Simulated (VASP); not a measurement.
Level of theory: modified Becke-Johnson potential (mBJ), VASP's PBE PAW potentials (set 64) (plane waves; VASP).

The input files of a VASP run:

### KPOINTS
```
Automatic mesh
0
Gamma
4 4 4
0 0 0
```

### KPOINTS_OPT
```
k-points along high-symmetry lines
6
Line-mode
Reciprocal
  0.000000   0.000000   0.000000 ! GAMMA
  0.000000   0.500000   0.000000 ! X

  0.000000   0.500000   0.000000 ! X
  0.500000   0.500000   0.000000 ! M

  0.500000   0.500000   0.000000 ! M
  0.000000   0.000000   0.000000 ! GAMMA

  0.000000   0.000000   0.000000 ! GAMMA
  0.500000   0.500000   0.500000 ! R

  0.500000   0.500000   0.500000 ! R
  0.000000   0.500000   0.000000 ! X

  0.500000   0.500000   0.500000 ! R
  0.500000   0.500000   0.000000 ! M
```

**INCAR**
```
NELM  =  200   ! most electronic steps
LASPH  =  .TRUE.
LCHARG  =  .FALSE.
ALGO  =  Normal
ENCUT  =  500
METAGGA  =  MBJ
EDIFF  =  1E-6   ! SCF stop (eV)
ISIF  =  0
SYSTEM  =  NaNbO3
LREAL  =  .FALSE.
LWAVE  =  .FALSE.
ISMEAR  =  0   ! Gaussian
PREC  =  Accurate
LMAXMIX  =  4   ! l cut-off of mixed one-centre charges
LMIXTAU  =  .TRUE.
SIGMA  =  0.05
```

File POSCAR:
```
NaNbO3
1
    3.9742754302     0.0000000000     0.0000000000
    0.0000000000     3.9742754302     0.0000000000
    0.0000000000     0.0000000000     3.9742754302
Na Nb O
1 1 3
Direct
  0.0000000000   0.0000000000   0.0000000000
  0.5000000000   0.5000000000   0.5000000000
  0.5000000000   0.5000000000   0.0000000000
  0.0000000000   0.5000000000   0.5000000000
  0.5000000000   0.0000000000   0.5000000000
```

POTCAR, in this order: Na_pv Nb_sv O (PBE.64 set). Program: vasp_std. Read from the step before: WAVECAR.

The run wrote:

OUTCAR:
```
 ion  position               nearest neighbor table
   1  0.000  0.000  0.000-
   2  0.500  0.500  0.500-   3 1.99   4 1.99   5 1.99   3 1.99   5 1.99   4 1.99
   3  0.500  0.500  0.000-   2 1.99   2 1.99
   4  0.000  0.500  0.500-   2 1.99   2 1.99
   5  0.500  0.000  0.500-   2 1.99   2 1.99
  LATTYP: Found a simple cubic cell.
 ALAT       =     3.9742754302
 Subroutine PRICEL returns:
 Original cell was already a primitive cell.
 Subroutine GETGRP returns: Found 48 space group operations
The static configuration has the point symmetry O_h .
The dynamic configuration has the point symmetry O_h .
 Subroutine INISYM returns: Found 48 space group operations
 Subroutine IBZKPT returns following result:
 Found     10 irreducible k-points:

 Following reciprocal coordinates:
            Coordinates               Weight
  0.000000  0.000000  0.000000      1.000000
  0.250000  0.000000  0.000000      6.000000
  0.500000  0.000000  0.000000      3.000000
  0.250000  0.250000  0.000000     12.000000
  0.500000  0.250000  0.000000     12.000000
  0.500000  0.500000  0.000000      3.000000
  0.250000  0.250000  0.250000      8.000000
  0.500000  0.250000  0.250000     12.000000
  0.500000  0.500000  0.250000      6.000000
  0.500000  0.500000  0.500000      1.000000
   k-points           NKPTS =     10   k-points in BZ     NKDIM =     10   number of bands    NBANDS=     23
   number of dos      NEDOS =    301   number of ions     NIONS =      5
   total plane-waves  NPLWV =  27000
   dimension x,y,z NGX =    30 NGY =   30 NGZ =   30
   dimension x,y,z NGXF=    60 NGYF=   60 NGZF=   60
   ions per type =               1   1   3
   PREC   = accura    normal or accurate (medium, high low for compatibility)
   ISTART =      1    job   : 0-new  1-cont  2-samecut
   ICHARG =      0    charge: 1-file 2-atom 10-const
   ISPIN  =      1    spin polarized calculation?
   LNONCOLLINEAR =      F non collinear calculations
...
```

File OSZICAR:
```
       N       E                     dE             d eps       ncg     rms          rms(c)
DAV:   1     0.207729379334E+03    0.20773E+03   -0.30317E+00   488   0.177E+01    0.151E+00
DAV:   2     0.206341104972E+03   -0.13883E+01   -0.11132E+01   488   0.319E+01    0.323E+00
DAV:   3     0.206323729318E+03   -0.17376E-01   -0.32551E-01   695   0.497E+00    0.338E+00
DAV:   4     0.205918449850E+03   -0.40528E+00   -0.18055E-01   538   0.431E+00    0.341E+00
DAV:   5     0.206027136153E+03    0.10869E+00   -0.30510E-02   635   0.149E+00    0.349E+00
DAV:   6     0.206068538340E+03    0.41402E-01   -0.60530E-03   578   0.549E-01    0.357E+00
DAV:   7     0.206146103850E+03    0.77566E-01   -0.50536E-01   546   0.705E+00    0.587E+00
DAV:   8     0.205873052460E+03   -0.27305E+00   -0.40465E-01   544   0.516E+00    0.814E+00
DAV:   9     0.205623375962E+03   -0.24968E+00   -0.41294E-02   766   0.161E+00    0.878E+00
DAV:  10     0.206667691345E+03    0.10443E+01   -0.31471E-01   602   0.503E+00    0.653E+00
DAV:  11     0.208630689434E+03    0.19630E+01   -0.13020E-01   638   0.395E+00    0.565E+00
DAV:  12     0.209624192537E+03    0.99350E+00   -0.15726E-01   523   0.339E+00    0.424E+00
DAV:  13     0.210414474970E+03    0.79028E+00   -0.29485E-02   589   0.164E+00    0.405E+00
DAV:  14     0.210225869064E+03   -0.18861E+00   -0.14489E-01   482   0.334E+00    0.255E+00
DAV:  15     0.211101839000E+03    0.87597E+00   -0.11910E-01   468   0.258E+00    0.128E+00
DAV:  16     0.211230169074E+03    0.12833E+00   -0.26700E-02   544   0.176E+00    0.120E+00
DAV:  17     0.211548329267E+03    0.31816E+00   -0.20082E-02   661   0.126E+00    0.600E-01
DAV:  18     0.211853667955E+03    0.30534E+00   -0.19349E-02   474   0.111E+00    0.184E-01
DAV:  19     0.211927467458E+03    0.73800E-01   -0.44887E-03   569   0.655E-01    0.116E-01
DAV:  20     0.211917878836E+03   -0.95886E-02   -0.10527E-03   682   0.289E-01    0.964E-02
DAV:  21     0.211891823167E+03   -0.26056E-01   -0.52798E-05   765   0.648E-02    0.961E-02
DAV:  22     0.211849690318E+03   -0.42133E-01   -0.41098E-04   497   0.151E-01    0.130E-01
DAV:  23     0.211805788826E+03   -0.43901E-01   -0.47991E-04   550   0.177E-01    0.990E-02
DAV:  24     0.211824108043E+03    0.18319E-01   -0.26015E-04   530   0.128E-01    0.518E-02
DAV:  25     0.211853282034E+03    0.29174E-01   -0.54506E-05   533   0.736E-02    0.294E-02
DAV:  26     0.211852204292E+03   -0.10777E-02   -0.49021E-05   525   0.678E-02    0.223E-02
DAV:  27     0.211870686795E+03    0.18483E-01   -0.20770E-05   602   0.406E-02    0.161E-02
DAV:  28     0.211870489776E+03   -0.19702E-03   -0.88857E-06   516   0.235E-02    0.984E-03
DAV:  29     0.211878562190E+03    0.80724E-02   -0.40570E-06   423   0.190E-02    0.552E-03
DAV:  30     0.211879076896E+03    0.51471E-03   -0.22153E-06   330   0.143E-02    0.194E-03
DAV:  31     0.211881130815E+03    0.20539E-02   -0.34888E-07   230   0.627E-03    0.115E-03
DAV:  32     0.211880724597E+03   -0.40622E-03   -0.21488E-07   230   0.529E-03    0.134E-03
DAV:  33     0.211880641060E+03   -0.83537E-04   -0.56601E-08   230   0.286E-03    0.117E-03
DAV:  34     0.211881312149E+03    0.67109E-03   -0.46021E-08   230   0.258E-03    0.121E-03
DAV:  35     0.211881059924E+03   -0.25223E-03   -0.56296E-08   230   0.243E-03    0.518E-04
DAV:  36     0.211881109917E+03    0.49993E-04   -0.43733E-08   230   0.213E-03    0.117E-04
DAV:  37     0.211881191989E+03    0.82073E-04   -0.11562E-08   230   0.138E-03    0.121E-04
DAV:  38     0.211881174249E+03   -0.17740E-04   -0.62675E-09   230   0.840E-04    0.164E-04
DAV:  39     0.211881217042E+03    0.42792E-04   -0.30253E-09   230   0.589E-04    0.106E-04
DAV:  40     0.211881233600E+03    0.16558E-04   -0.18435E-09   230   0.352E-04    0.711E-05
DAV:  41     0.211881230511E+03   -0.30884E-05   -0.12897E-09   230   0.286E-04    0.601E-05
DAV:  42     0.211881217894E+03   -0.12617E-04   -0.11237E-09   230   0.279E-04    0.387E-05
DAV:  43     0.211881184674E+03   -0.33220E-04   -0.10314E-09   230   0.282E-04    0.347E-05
DAV:  44     0.211881197449E+03    0.12775E-04   -0.58673E-10   230   0.228E-04    0.207E-05
DAV:  45     0.211881197910E+03    0.46035E-06   -0.39116E-10   230   0.150E-04
   1 F= 0.21188120E+03 E0= 0.21188120E+03  d E =-.289147E-14
       N       E                     dE             ncg
       N       E                     dE             ncg
       N       E                     dE             ncg
       N       E                     dE             ncg
```

OUTCAR:
```
------------------------ aborting loop because EDIFF is reached ----------------------------------------
  volume of cell :       62.77
      direct lattice vectors                 reciprocal lattice vectors
     3.974275430  0.000000000  0.000000000     0.251618192  0.000000000  0.000000000
     0.000000000  3.974275430  0.000000000     0.000000000  0.251618192  0.000000000
     0.000000000  0.000000000  3.974275430     0.000000000  0.000000000  0.251618192
 POSITION                                       TOTAL-FORCE (eV/Angst)
 -----------------------------------------------------------------------------------
      0.00000      0.00000      0.00000         0.000000      0.000000      0.000000
      1.98714      1.98714      1.98714         0.000000      0.000000      0.000000
      1.98714      1.98714      0.00000         0.000000      0.000000      0.000000
      0.00000      1.98714      1.98714         0.000000      0.000000      0.000000
      1.98714      0.00000      1.98714         0.000000      0.000000      0.000000
 -----------------------------------------------------------------------------------
    total drift:                                0.000000      0.000000     -0.000000
  FREE ENERGIE OF THE ION-ELECTRON SYSTEM (eV)
  ---------------------------------------------------
  free  energy   TOTEN  =       211.8811979096 eV

  energy  without entropy=      211.8811979096  energy(sigma->0) =      211.88119791

     CMBJ =    1.0000

     CMBJA=   -0.0120

     CMBJB=    1.0230

     CMBJE=    0.5000

    CMBJ =    1.4655
```
(Selected blocks of OUTCAR.)

### OUTCAR
```
 val. band max:        4.3184772155   @ k =   0.5000   0.5000   0.5000

 cond. band min:       6.7552361489   @ k =   0.0000   0.0000   0.0000


 Fermi energy:         4.5800724070

 k-point     1 :       0.0000    0.0000    0.0000
  band No.  band energies     occupation
      1     -51.0207      2.00000
      2     -26.9291      2.00000
      3     -26.9291      2.00000
      4     -26.9291      2.00000
      5     -17.9137      2.00000
      6     -17.9137      2.00000
      7     -17.9137      2.00000
      8     -14.3232      2.00000
      9     -14.0413      2.00000
     10     -14.0413      2.00000
     11       2.0196      2.00000
     12       2.0196      2.00000
     13       2.0196      2.00000
     14       3.3220      2.00000
     15       3.3220      2.00000
     16       3.3220      2.00000
     17       3.4805      2.00000
     18       3.4805      2.00000
     19       3.4805      2.00000
     20       6.7552      0.00000
     21       6.7552      0.00000
     22       6.7552      0.00000
     23       9.6583      0.00000

 k-point     2 :       0.2500    0.0000    0.0000
  band No.  band energies     occupation
      1     -51.0191      2.00000
      2     -27.0190      2.00000
      3     -26.9270      2.00000
      4     -26.9270      2.00000
      5     -17.9209      2.00000
      6     -17.9134      2.00000
      7     -17.9134      2.00000
      8     -14.2274      2.00000
      9     -14.0361      2.00000
     10     -13.6030      2.00000
     11       0.5420      2.00000
     12       1.9879      2.00000
     13       1.9879      2.00000
     14       2.6621      2.00000
     15       2.7124      2.00000
     16       2.7124      2.00000
     17       3.2108      2.00000
     18       3.4342      2.00000
     19       3.4342      2.00000
     20       6.7794      0.00000
     21       7.9761      0.00000
     22       7.9761      0.00000
     23       9.6640      0.00000

 k-point     3 :       0.5000    0.0000    0.0000
...
```

mBJ is a potential without an energy functional, so only the levels count.

The structure comes from a computed database's NaNbO3 entry (Pm-3m); how it stands against other phases isn't given here. It was relaxed first. The cell's shape comes from a PBE relaxation.
